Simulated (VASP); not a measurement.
Calculation: PBE GGA, VASP's PBE PAW potentials (set 64) (plane waves; VASP).

VASP input:

**KPOINTS**
```
Automatic mesh
0
Gamma
5 5 5
0 0 0
```

INCAR:
```
ALGO=Normal   # blocked Davidson
SYSTEM=GaAgS2
NELM=100   # most electronic steps
PREC=Accurate
ENCUT=400   # plane-wave cut-off (eV)
LWAVE=.FALSE.
LASPH=.TRUE.   # aspherical one-centre terms
ISMEAR=0
SIGMA=0.05   # width (eV)
LREAL=.FALSE.
GGA=PE
EDIFF=1E-6   # SCF stop (eV)
LMAXMIX=4
LCHARG=.TRUE.
```

POSCAR:
```
GaAgS2
1
   -2.8869868659     2.8869868659     5.2974299544
    2.8869868659    -2.8869868659     5.2974299544
    2.8869868659     2.8869868659    -5.2974299544
Ag Ga S
2 2 4
Direct
  0.0000000000   0.0000000000   0.0000000000
  0.7500000000   0.2500000000   0.5000000000
  0.5000000000   0.5000000000   0.0000000000
  0.2500000000   0.7500000000   0.5000000000
  0.3750000000   0.4114003317   0.5364003317
  0.5885996683   0.1250000000   0.9635996683
  0.8750000000   0.8385996683   0.4635996683
  0.1614003317   0.6250000000   0.0364003317
```

POTCAR, in this order: Ag Ga_d S (PBE.64 set). Program: vasp_std.

Output

**OSZICAR**
```
       N       E                     dE             d eps       ncg     rms          rms(c)
DAV:   1     0.623878952486E+03    0.62388E+03   -0.28237E+04  1697   0.176E+03
DAV:   2     0.564287521996E+02   -0.56745E+03   -0.54953E+03  1765   0.510E+02
DAV:   3    -0.281127234731E+02   -0.84541E+02   -0.83183E+02  1814   0.151E+02
DAV:   4    -0.330668700174E+02   -0.49541E+01   -0.49205E+01  1946   0.408E+01
DAV:   5    -0.332376030452E+02   -0.17073E+00   -0.17026E+00  2048   0.685E+00    0.142E+01
DAV:   6    -0.318296848206E+02    0.14079E+01   -0.39797E+00  2158   0.277E+01    0.105E+01
DAV:   7    -0.318340192325E+02   -0.43344E-02   -0.18797E+00  1869   0.717E+00    0.461E+00
DAV:   8    -0.318296723464E+02    0.43469E-02   -0.15277E-01  2010   0.373E+00    0.173E+00
DAV:   9    -0.318301845379E+02   -0.51219E-03   -0.25142E-02  2176   0.102E+00    0.531E-01
DAV:  10    -0.318302352982E+02   -0.50760E-04   -0.15569E-03  2170   0.311E-01    0.265E-01
DAV:  11    -0.318306362135E+02   -0.40092E-03   -0.45252E-04  1674   0.110E-01    0.399E-02
DAV:  12    -0.318307012643E+02   -0.65051E-04   -0.10091E-04  1997   0.760E-02    0.284E-02
DAV:  13    -0.318307044733E+02   -0.32090E-05   -0.21727E-05  2120   0.318E-02    0.109E-02
DAV:  14    -0.318307074630E+02   -0.29897E-05   -0.58700E-06  1495   0.144E-02    0.374E-03
DAV:  15    -0.318307075999E+02   -0.13688E-06   -0.89224E-07  1288   0.696E-03
   1 F= -.31830708E+02 E0= -.31830708E+02  d E =-.206309E-13
```

**OUTCAR**
```
------------------------ aborting loop because EDIFF is reached ----------------------------------------
  FORCE on cell =-STRESS in cart. coord.  units (eV):
  Direction    XX          YY          ZZ          XY          YZ          ZX
  --------------------------------------------------------------------------------------
  Total       -0.0758124     -0.0758124     -0.0250642      0.0000000      0.0000000      0.0000000
  in kB       -0.6877589     -0.6877589     -0.2273789      0.0000000      0.0000000      0.0000000
  external PRESSURE =      -0.5342989 kB  Pullay stress =       0.0000000 kB
  volume of cell :      176.61
      direct lattice vectors                 reciprocal lattice vectors
    -2.886986866  2.886986866  5.297429954     0.000000000  0.173190951  0.094385391
     2.886986866 -2.886986866  5.297429954     0.173190951  0.000000000  0.094385391
     2.886986866  2.886986866 -5.297429954     0.173190951  0.173190951  0.000000000
 POSITION                                       TOTAL-FORCE (eV/Angst)
 -----------------------------------------------------------------------------------
      0.00000      0.00000      0.00000         0.000000     -0.000000     -0.000000
     -0.00000      2.88699      2.64871         0.000000     -0.000000      0.000000
      0.00000      0.00000      5.29743        -0.000000     -0.000000      0.000000
      2.88699     -0.00000      2.64871        -0.000000     -0.000000      0.000000
      1.65367      1.44349      1.32436        -0.016829     -0.000000      0.000000
      1.44349      4.12031     -1.32436         0.000000      0.016829      0.000000
      1.23332      1.44349      6.62179         0.016829     -0.000000      0.000000
      1.44349     -1.23332      3.97307        -0.000000     -0.016829      0.000000
 -----------------------------------------------------------------------------------
    total drift:                                0.000011      0.000011      0.000003
  FREE ENERGIE OF THE ION-ELECTRON SYSTEM (eV)
  ---------------------------------------------------
  free  energy   TOTEN  =       -31.8307075999 eV

  energy  without entropy=      -31.8307075999  energy(sigma->0) =      -31.83070760
```
(Selected blocks of OUTCAR.)

The structure comes from a measured GaAgS2 entry (I-42d) of the Crystallography Open Database, whose conditions weren't checked. It was relaxed first.
